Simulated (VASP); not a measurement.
These are PBE GGA, VASP's PBE PAW potentials (set 64) (plane waves; VASP 6.6.1) values and carry that method's errors.

VASP ran on this input.

**INCAR**
```
SYSTEM = Al35MgN36
PREC = Normal
ENCUT = 400
EDIFF = 1E-5
NELM = 100
ALGO = Fast
LREAL = Auto
LASPH = .TRUE.
ISMEAR = 0
SIGMA = 0.05
GGA = PE
LWAVE = .FALSE.
LCHARG = .FALSE.
NELMIN = 4
ISYM = 0
NELECT = 285.0
ISPIN = 2
NUPDOWN = 1
MAGMOM = 72*0.0139
LORBIT = 10
IBRION = 2
ISIF = 2
NSW = 60
EDIFFG = -0.03
```

POSCAR:
```
Al35MgN36
1.0
  4.6932676572  -8.1289780179   0.0000000000
  4.6932676572   8.1289780179   0.0000000000
  0.0000000000   0.0000000000  10.0192026156
Al N Mg
35 36 1
direct
  0.2222220000   0.1111110000   0.2500000000
  0.1111110000   0.2222220000   0.0000000000
  0.2222220000   0.1111110000   0.7500000000
  0.1074920000   0.2211480000   0.4992230000
  0.2160250000   0.4413550000   0.2456200000
  0.1111110000   0.5555560000   0.0000000000
  0.2261980000   0.4435630000   0.7485270000
  0.1102230000   0.5539940000   0.5047900000
  0.2222220000   0.7777780000   0.2500000000
  0.1111110000   0.8888890000   0.0000000000
  0.2222220000   0.7777780000   0.7500000000
  0.1111110000   0.8888890000   0.5000000000
  0.5555560000   0.1111110000   0.2500000000
  0.4444440000   0.2222220000   0.0000000000
  0.5555560000   0.1111110000   0.7500000000
  0.4461870000   0.2184350000   0.4975870000
  0.5575620000   0.4476980000   0.2541090000
  0.4444440000   0.5555560000   0.0000000000
  0.5496770000   0.4399160000   0.7536330000
  0.5604160000   0.7820530000   0.2489140000
  0.4444440000   0.8888890000   0.0000000000
  0.5492350000   0.7739550000   0.7529260000
  0.4447030000   0.8860210000   0.4976180000
  0.8888890000   0.1111110000   0.2500000000
  0.7777780000   0.2222220000   0.0000000000
  0.8888890000   0.1111110000   0.7500000000
  0.7777780000   0.2222220000   0.5000000000
  0.8888890000   0.4444440000   0.2500000000
  0.7777780000   0.5555560000   0.0000000000
  0.8888890000   0.4444440000   0.7500000000
  0.7757790000   0.5529830000   0.4973000000
  0.8888890000   0.7777780000   0.2500000000
  0.7777780000   0.8888890000   0.0000000000
  0.8888890000   0.7777780000   0.7500000000
  0.7772740000   0.8904390000   0.5000910000
  0.2222220000   0.1111110000   0.4410000000
  0.1111110000   0.2222220000   0.1910000000
  0.2222220000   0.1111110000   0.9410000000
  0.1111110000   0.2222220000   0.6910000000
  0.2230740000   0.4445940000   0.4363420000
  0.1111110000   0.5555560000   0.1910000000
  0.2222220000   0.4444440000   0.9410000000
  0.1111110000   0.5555560000   0.6910000000
  0.2222220000   0.7777780000   0.4410000000
  0.1111110000   0.8888890000   0.1910000000
  0.2222220000   0.7777780000   0.9410000000
  0.1111110000   0.8888890000   0.6910000000
  0.5555560000   0.1111110000   0.4410000000
  0.4444440000   0.2222220000   0.1910000000
  0.5555560000   0.1111110000   0.9410000000
  0.4444440000   0.2222220000   0.6910000000
  0.5518680000   0.4441120000   0.4381250000
  0.4435780000   0.5518850000   0.1884750000
  0.5555560000   0.4444440000   0.9410000000
  0.4471160000   0.5579420000   0.6930150000
  0.5553170000   0.7723350000   0.4416610000
  0.4444440000   0.8888890000   0.1910000000
  0.5555560000   0.7777780000   0.9410000000
  0.4444440000   0.8888890000   0.6910000000
  0.8888890000   0.1111110000   0.4410000000
  0.7777780000   0.2222220000   0.1910000000
  0.8888890000   0.1111110000   0.9410000000
  0.7777780000   0.2222220000   0.6910000000
  0.8888890000   0.4444440000   0.4410000000
  0.7777780000   0.5555560000   0.1910000000
  0.8888890000   0.4444440000   0.9410000000
  0.7777780000   0.5555560000   0.6910000000
  0.8888890000   0.7777780000   0.4410000000
  0.7777780000   0.8888890000   0.1910000000
  0.8888890000   0.7777780000   0.9410000000
  0.7777780000   0.8888890000   0.6910000000
  0.4395930000   0.5552440000   0.4992620000
```

KPOINTS:
```
Automatic
0
gamma
 1 1 1
0 0 0
```

POTCAR, in this order: Al N Mg (PBE.64 set). Program: vasp_gam.

The run wrote:

OSZICAR:
```
...
DAV:   1    -0.538846391844E+03   -0.67615E+00   -0.40700E+02   768   0.460E+01    0.513E+00
RMM:   2    -0.539324471046E+03   -0.47808E+00   -0.83160E+00   720   0.645E+00    0.221E+00
RMM:   3    -0.539253859494E+03    0.70612E-01   -0.75439E-01   720   0.210E+00    0.173E+00
RMM:   4    -0.539213886266E+03    0.39973E-01   -0.17496E-01   720   0.889E-01    0.126E+00
RMM:   5    -0.539207848572E+03    0.60377E-02   -0.82781E-02   721   0.538E-01    0.151E+00
RMM:   6    -0.539197197996E+03    0.10651E-01   -0.35652E-02   720   0.358E-01    0.404E-01
RMM:   7    -0.539198103816E+03   -0.90582E-03   -0.14289E-02   723   0.210E-01    0.247E-01
RMM:   8    -0.539197963101E+03    0.14071E-03   -0.21785E-03   734   0.963E-02    0.119E-01
RMM:   9    -0.539198094628E+03   -0.13153E-03   -0.72386E-04   727   0.514E-02    0.132E-01
RMM:  10    -0.539198036036E+03    0.58593E-04   -0.33087E-04   733   0.318E-02    0.520E-02
RMM:  11    -0.539198035279E+03    0.75668E-06   -0.92287E-05   650   0.192E-02
   2 F= -.53919804E+03 E0= -.53918429E+03  d E =-.102778E+01  mag=     1.0000
       N       E                     dE             d eps       ncg     rms          rms(c)
DAV:   1    -0.539254131405E+03   -0.56095E-01   -0.16698E+01   776   0.955E+00    0.740E-01
RMM:   2    -0.539262369472E+03   -0.82381E-02   -0.24457E-01   720   0.106E+00    0.411E-01
RMM:   3    -0.539260299980E+03    0.20695E-02   -0.26882E-02   720   0.369E-01    0.259E-01
RMM:   4    -0.539258996822E+03    0.13032E-02   -0.84887E-03   720   0.183E-01    0.204E-01
RMM:   5    -0.539258852227E+03    0.14459E-03   -0.19516E-03   727   0.890E-02    0.122E-01
RMM:   6    -0.539258864612E+03   -0.12384E-04   -0.46974E-04   729   0.437E-02    0.738E-02
RMM:   7    -0.539258858849E+03    0.57626E-05   -0.19845E-04   711   0.250E-02    0.353E-02
RMM:   8    -0.539258857827E+03    0.10216E-05   -0.35442E-05   506   0.124E-02
   3 F= -.53925886E+03 E0= -.53924500E+03  d E =-.108861E+01  mag=     1.0000
       N       E                     dE             d eps       ncg     rms          rms(c)
DAV:   1    -0.539385215271E+03   -0.12636E+00   -0.22685E+01   752   0.117E+01    0.118E+00
RMM:   2    -0.539398765702E+03   -0.13550E-01   -0.40256E-01   720   0.145E+00    0.785E-01
RMM:   3    -0.539394180415E+03    0.45853E-02   -0.45987E-02   721   0.497E-01    0.379E-01
RMM:   4    -0.539391852550E+03    0.23279E-02   -0.12491E-02   720   0.237E-01    0.234E-01
RMM:   5    -0.539391513152E+03    0.33940E-03   -0.48433E-03   721   0.139E-01    0.272E-01
RMM:   6    -0.539391319089E+03    0.19406E-03   -0.15270E-03   721   0.793E-02    0.841E-02
RMM:   7    -0.539391360644E+03   -0.41555E-04   -0.50081E-04   738   0.404E-02    0.796E-02
RMM:   8    -0.539391359456E+03    0.11885E-05   -0.12377E-04   683   0.230E-02    0.551E-02
RMM:   9    -0.539391355210E+03    0.42454E-05   -0.39112E-05   525   0.128E-02
   4 F= -.53939136E+03 E0= -.53937738E+03  d E =-.132497E+00  mag=     1.0000
       N       E                     dE             d eps       ncg     rms          rms(c)
DAV:   1    -0.539391836361E+03   -0.47691E-03   -0.99580E-02   864   0.773E-01    0.795E-02
RMM:   2    -0.539391899520E+03   -0.63159E-04   -0.17944E-03   720   0.964E-02    0.582E-02
RMM:   3    -0.539391890621E+03    0.88986E-05   -0.22125E-04   720   0.342E-02    0.241E-02
RMM:   4    -0.539391880969E+03    0.96521E-05   -0.62824E-05   664   0.166E-02
   5 F= -.53939188E+03 E0= -.53937788E+03  d E =-.133023E+00  mag=     1.0000
       N       E                     dE             d eps       ncg     rms          rms(c)
DAV:   1    -0.539411533886E+03   -0.19643E-01   -0.56227E+00   736   0.595E+00    0.451E-01
RMM:   2    -0.539415147358E+03   -0.36135E-02   -0.84580E-02   720   0.662E-01    0.275E-01
RMM:   3    -0.539414433892E+03    0.71347E-03   -0.96166E-03   720   0.227E-01    0.160E-01
RMM:   4    -0.539413829281E+03    0.60461E-03   -0.25713E-03   720   0.108E-01    0.790E-02
RMM:   5    -0.539413766542E+03    0.62738E-04   -0.71362E-04   727   0.562E-02    0.548E-02
RMM:   6    -0.539413770863E+03   -0.43212E-05   -0.17668E-04   744   0.262E-02    0.278E-02
RMM:   7    -0.539413774756E+03   -0.38921E-05   -0.39569E-05   532   0.134E-02
   6 F= -.53941377E+03 E0= -.53939960E+03  d E =-.218938E-01  mag=     1.0000
       N       E                     dE             d eps       ncg     rms          rms(c)
DAV:   1    -0.539414353442E+03   -0.58258E-03   -0.24570E-01   784   0.124E+00    0.931E-02
RMM:   2    -0.539414512588E+03   -0.15915E-03   -0.37006E-03   720   0.139E-01    0.556E-02
RMM:   3    -0.539414489152E+03    0.23436E-04   -0.43041E-04   720   0.479E-02    0.345E-02
RMM:   4    -0.539414464770E+03    0.24382E-04   -0.11304E-04   710   0.228E-02    0.178E-02
RMM:   5    -0.539414462077E+03    0.26929E-05   -0.31247E-05   489   0.119E-02
   7 F= -.53941446E+03 E0= -.53940024E+03  d E =-.225811E-01  mag=     1.0000
       N       E                     dE             d eps       ncg     rms          rms(c)
DAV:   1    -0.539417792095E+03   -0.33273E-02   -0.82738E-01   736   0.234E+00    0.156E-01
RMM:   2    -0.539418629159E+03   -0.83706E-03   -0.13393E-02   720   0.267E-01    0.955E-02
RMM:   3    -0.539418591768E+03    0.37391E-04   -0.14989E-03   721   0.921E-02    0.612E-02
RMM:   4    -0.539418518511E+03    0.73257E-04   -0.40151E-04   720   0.438E-02    0.340E-02
RMM:   5    -0.539418511780E+03    0.67305E-05   -0.11928E-04   732   0.225E-02    0.313E-02
RMM:   6    -0.539418511058E+03    0.72188E-06   -0.29360E-05   486   0.113E-02
   8 F= -.53941851E+03 E0= -.53940418E+03  d E =-.404898E-02  mag=     1.0000
       N       E                     dE             d eps       ncg     rms          rms(c)
DAV:   1    -0.539418652562E+03   -0.14078E-03   -0.64686E-02   800   0.653E-01    0.466E-02
RMM:   2    -0.539418718560E+03   -0.65998E-04   -0.10699E-03   720   0.757E-02    0.362E-02
RMM:   3    -0.539418718057E+03    0.50293E-06   -0.12851E-04   715   0.267E-02    0.196E-02
RMM:   4    -0.539418710551E+03    0.75060E-05   -0.34462E-05   505   0.128E-02
   9 F= -.53941871E+03 E0= -.53940433E+03  d E =-.424847E-02  mag=     1.0000
       N       E                     dE             d eps       ncg     rms          rms(c)
DAV:   1    -0.539419836107E+03   -0.11180E-02   -0.31713E-01   736   0.145E+00    0.137E-01
RMM:   2    -0.539420141459E+03   -0.30535E-03   -0.56076E-03   720   0.170E-01    0.133E-01
RMM:   3    -0.539420151924E+03   -0.10464E-04   -0.69773E-04   723   0.620E-02    0.467E-02
RMM:   4    -0.539420117743E+03    0.34181E-04   -0.21296E-04   720   0.299E-02    0.427E-02
RMM:   5    -0.539420114710E+03    0.30329E-05   -0.81510E-05   680   0.182E-02
  10 F= -.53942011E+03 E0= -.53940573E+03  d E =-.140416E-02  mag=     1.0000
       N       E                     dE             d eps       ncg     rms          rms(c)
DAV:   1    -0.539420160854E+03   -0.43111E-04   -0.28893E-02   808   0.439E-01    0.385E-02
RMM:   2    -0.539420189211E+03   -0.28356E-04   -0.48555E-04   720   0.516E-02    0.229E-02
RMM:   3    -0.539420193349E+03   -0.41385E-05   -0.60420E-05   608   0.185E-02    0.195E-02
RMM:   4    -0.539420194559E+03   -0.12097E-05   -0.28657E-05   491   0.989E-03
  11 F= -.53942019E+03 E0= -.53940576E+03  d E =-.148401E-02  mag=     1.0000
       N       E                     dE             d eps       ncg     rms          rms(c)
DAV:   1    -0.539420777498E+03   -0.58415E-03   -0.18325E-01   736   0.109E+00    0.195E-01
RMM:   2    -0.539420926308E+03   -0.14881E-03   -0.50742E-03   720   0.147E-01    0.237E-01
RMM:   3    -0.539420853843E+03    0.72464E-04   -0.79312E-04   720   0.626E-02    0.520E-02
RMM:   4    -0.539420851010E+03    0.28331E-05   -0.27501E-04   718   0.305E-02    0.662E-02
RMM:   5    -0.539420825007E+03    0.26004E-04   -0.47477E-05   582   0.157E-02    0.261E-02
RMM:   6    -0.539420828012E+03   -0.30057E-05   -0.14771E-05   445   0.773E-03
  12 F= -.53942083E+03 E0= -.53940640E+03  d E =-.633454E-03  mag=     1.0000
```

### OUTCAR
```
------------------------ aborting loop because EDIFF is reached ----------------------------------------
  FORCE on cell =-STRESS in cart. coord.  units (eV):
  Direction    XX          YY          ZZ          XY          YZ          ZX
  --------------------------------------------------------------------------------------
  Total      -18.6773381    -18.2537764    -44.6264545      0.0454380     -0.0116894      0.0195152
  in kB      -39.1427322    -38.2550594    -93.5251771      0.0952259     -0.0244978      0.0408987
  external PRESSURE =     -56.9743229 kB  Pullay stress =       0.0000000 kB
  volume of cell :      764.49
      direct lattice vectors                 reciprocal lattice vectors
     4.693267657 -8.128978018  0.000000000     0.106535582 -0.061508347  0.000000000
     4.693267657  8.128978018  0.000000000     0.106535582  0.061508347  0.000000000
     0.000000000  0.000000000 10.019202616     0.000000000  0.000000000  0.099808342
  FREE ENERGIE OF THE ION-ELECTRON SYSTEM (eV)
  ---------------------------------------------------
  free  energy   TOTEN  =      -539.4208280124 eV

  energy  without entropy=     -539.3919779918  energy(sigma->0) =     -539.40640300

 total charge

# of ion       s       p       d       tot
------------------------------------------
    1        0.358   0.429   0.000   0.787
    2        0.359   0.432   0.000   0.791
    3        0.359   0.429   0.000   0.788
    4        0.362   0.436   0.000   0.798
    5        0.359   0.432   0.000   0.791
    6        0.359   0.432   0.000   0.791
    7        0.359   0.433   0.000   0.792
    8        0.362   0.436   0.000   0.798
    9        0.358   0.429   0.000   0.787
   10        0.359   0.430   0.000   0.789
   11        0.359   0.430   0.000   0.788
   12        0.360   0.429   0.000   0.789
   13        0.359   0.429   0.000   0.788
   14        0.359   0.432   0.000   0.791
   15        0.359   0.430   0.000   0.789
   16        0.362   0.436   0.000   0.798
   17        0.359   0.432   0.000   0.791
   18        0.356   0.424   0.000   0.780
   19        0.359   0.433   0.000   0.792
   20        0.359   0.432   0.000   0.791
   21        0.359   0.432   0.000   0.791
   22        0.359   0.433   0.000   0.792
   23        0.362   0.436   0.000   0.798
   24        0.359   0.429   0.000   0.788
   25        0.358   0.430   0.000   0.788
   26        0.359   0.430   0.000   0.789
   27        0.358   0.427   0.000   0.785
   28        0.359   0.429   0.000   0.788
   29        0.359   0.432   0.000   0.791
   30        0.359   0.430   0.000   0.789
   31        0.362   0.436   0.000   0.798
   32        0.358   0.429   0.000   0.787
   33        0.359   0.432   0.000   0.791
   34        0.359   0.429   0.000   0.788
   35        0.362   0.436   0.000   0.798
   36        1.231   2.574   0.000   3.805
   37        1.232   2.575   0.000   3.808
   38        1.231   2.579   0.000   3.809
   39        1.231   2.577   0.000   3.808
   40        1.245   2.530   0.000   3.775
   41        1.232   2.576   0.000   3.808
   42        1.233   2.574   0.000   3.807
   43        1.231   2.577   0.000   3.808
   44        1.231   2.574   0.000   3.805
   45        1.230   2.582   0.000   3.812
   46        1.231   2.579   0.000   3.810
   47        1.231   2.574   0.000   3.805
   48        1.236   2.568   0.000   3.803
   49        1.232   2.575   0.000   3.808
   50        1.231   2.581   0.000   3.812
   51        1.231   2.578   0.000   3.808
   52        1.245   2.534   0.000   3.778
   53        1.231   2.564   0.000   3.794
   54        1.233   2.574   0.000   3.807
   55        1.240   2.544   0.000   3.784
   56        1.245   2.533   0.000   3.778
   57        1.232   2.576   0.000   3.808
   58        1.233   2.574   0.000   3.807
   59        1.231   2.577   0.000   3.808
   60        1.236   2.566   0.000   3.802
   61        1.230   2.582   0.000   3.812
   62        1.231   2.581   0.000   3.812
   63        1.231   2.576   0.000   3.807
   64        1.236   2.566   0.000   3.802
   65        1.232   2.575   0.000   3.808
   66        1.231   2.581   0.000   3.812
   67        1.231   2.577   0.000   3.808
   68        1.231   2.574   0.000   3.805
   69        1.232   2.576   0.000   3.808
   70        1.231   2.579   0.000   3.809
   71        1.231   2.577   0.000   3.808
   72        0.184   0.195   0.069   0.448
--------------------------------------------------
tot         57.153 107.844   0.069 165.065

 magnetization (x)

# of ion       s       p       d       tot
------------------------------------------
    1       -0.000  -0.000   0.000  -0.000
    2       -0.000   0.000   0.000  -0.000
    3       -0.000  -0.000   0.000  -0.000
    4       -0.001   0.000   0.000  -0.001
    5       -0.001  -0.001   0.000  -0.002
    6       -0.000   0.000   0.000  -0.000
    7       -0.000   0.000   0.000   0.000
    8       -0.001   0.000   0.000  -0.001
    9       -0.000  -0.000   0.000  -0.000
...
```
(Selected blocks of OUTCAR.)

**CONTCAR**
```
Al35MgN36
   1.00000000000000
     4.6932676571999998   -8.1289780178999997    0.0000000000000000
     4.6932676571999998    8.1289780178999997    0.0000000000000000
     0.0000000000000000    0.0000000000000000   10.0192026155999994
  Al              N               Mg
    35    36     1
Direct
     0.2218763248289524    0.1104399035279290    0.2485599025152399
     0.1103134103627548    0.2208875052351469    0.9985273328166777
     0.2219518561717720    0.1106511247358202    0.7491775675859866
     0.1096027746771602    0.2197659222849893    0.5000965501455497
     0.2199279594454255    0.4432312737432305    0.2463199172910058
     0.1102476247906676    0.5559191761570540    0.9985118612107580
     0.2204859883558239    0.4433465087876386    0.7511030821712795
     0.1095540154824654    0.5559114181554994    0.5001216617657428
     0.2218714049047974    0.7778009258046935    0.2485424378385770
     0.1110349423996640    0.8887233667608764    0.9992140829456585
     0.2220359839108267    0.7774593205509152    0.7492225275587476
     0.1108625229126152    0.8884428882079579    0.4989527113443195
     0.5557982666922490    0.1110755379484163    0.2485940953270333
     0.4439101910417660    0.2209532472483215    0.9985974947486079
     0.5555589406180337    0.1108423550221346    0.7495188857585920
     0.4435054042143973    0.2199502581495581    0.5000576454802405
     0.5561162022811085    0.4432709471643351    0.2468305721289817
     0.4442952304744108    0.5553465366658615    0.9978199754426421
     0.5558338586473772    0.4432502214246804    0.7509997998138868
     0.5562661285509984    0.7792555260581256    0.2466770956335425
     0.4439412064966819    0.8894249499700886    0.9986552489476341
     0.5559667119502684    0.7787226588503455    0.7510684486522107
     0.4434891480080437    0.8895271596924296    0.5000851840512148
     0.8884716045729208    0.1110239927114609    0.2484786307374673
     0.7777368030219670    0.2221837400819466    0.9993504107928562
     0.8885357388303979    0.1108720509034562    0.7494470570541369
     0.7775063202548367    0.2218375658110060    0.4991321817385846
     0.8884193608206588    0.4439689439706080    0.2485174218616098
     0.7786776253391708    0.5558392907665032    0.9987001005133657
     0.8884185888828913    0.4439639975288299    0.7494901883371899
     0.7791002394606117    0.5559059831965477    0.5001318381433884
     0.8891682987228469    0.7778521375133282    0.2486663586466969
     0.7787793218282636    0.8894407342987641    0.9986103466644127
     0.8886876972735830    0.7774477438827925    0.7493421825332248
     0.7792043443348260    0.8893952824978565    0.5001663146376025
     0.2219455659721574    0.1106072807406040    0.4418361673514655
     0.1103706078178718    0.2206907528280594    0.1906389929014438
     0.2219608008003267    0.1105714909242627    0.9414585966390510
     0.1106600585851200    0.2215949020966115    0.6921222025779036
     0.2043996701924342    0.4352851212497008    0.4361542648683994
     0.1102702601384400    0.5560951955996145    0.1906030707245227
     0.2206966346927011    0.4436071450614676    0.9441061674073723
     0.1105825908155134    0.5552571353526505    0.6921829970978345
     0.2219745279949098    0.7773857003575405    0.4418355738163890
     0.1109319378202278    0.8886359060966125    0.1914776090183348
     0.2220299934856966    0.7778729771428932    0.9414510307399486
     0.1108595578239909    0.8884519815033167    0.6916995810594955
     0.5554231255083414    0.1107444058802940    0.4412710277734546
     0.4436304513641035    0.2208302985891997    0.1907663520140597
     0.5558282425930250    0.1111330009888411    0.9416785452340535
     0.4441530262127921    0.2214983663113330    0.6921520222278312
     0.5634123629992210    0.4356610833257725    0.4366200769285103
     0.4441200934381471    0.5552416732771684    0.1922492117044887
     0.5560438739002642    0.4435883761954021    0.9440544248593686
     0.4440624906400324    0.5551242287133787    0.7066034788422447
     0.5635326297224449    0.7939340241034187    0.4365118546158024
     0.4436813326240219    0.8891841721439012    0.1908010786398419
     0.5560953236592555    0.7788941387758945    0.9440917102019789
     0.4442361569617430    0.8887443089411099    0.6921663525347858
     0.8883707679642263    0.1106331739987472    0.4411696725263565
     0.7776716614181723    0.2221223935325577    0.1916068539447077
     0.8885982183352119    0.1111416072160223    0.9415818416906993
     0.7775389505041389    0.2219359458406654    0.6916079166325059
     0.8883487943817122    0.4439630723541779    0.4412023757399720
     0.7786130183428120    0.5560988861660403    0.1908592803759113
     0.8885355419203100    0.4440474033801299    0.9416456694079369
     0.7776301026633148    0.5552597414512970    0.6922034884249514
     0.8886933988865536    0.7774082263588019    0.4419195621712914
     0.7787255230536445    0.8891291171850045    0.1907356434685218
     0.8891396160006383    0.7778143276353401    0.9415994121499180
     0.7777509348635543    0.8887077477861007    0.6922256029084818
     0.4436471153416924    0.5548464955869185    0.4980411779455992
```

At this cut-off the stress carries a Pulay error, which pulls relaxed volumes low. The cell is charged, with a uniform compensating background, and neither the energy nor the stress has a correction for this. The stress of a charged cell depends on the arbitrary zero of the potential, so the large negative pressure isn't a physical tension of the defect cell. The total moment was held at 1 μB (NUPDOWN = 1). Compared with the closed-shell acceptor (charge -1), three electrons are missing from N 2p states at the top of the valence band, so a state of higher spin may lie lower; none was compared here. The highest filled and lowest empty spin-down levels (5.896 and 5.900 eV) lie far closer together than the smearing width of 0.05 eV, so both are partly filled; a more distorted structure with whole occupations may lie lower. The supercell is sampled at Γ alone, which is coarse: total energies, pressure and levels can be off, energies of defects by several tenths of an eV.

The cell is a supercell with a defect, built from AlN (wurtzite): Mg_Al, charge +2.
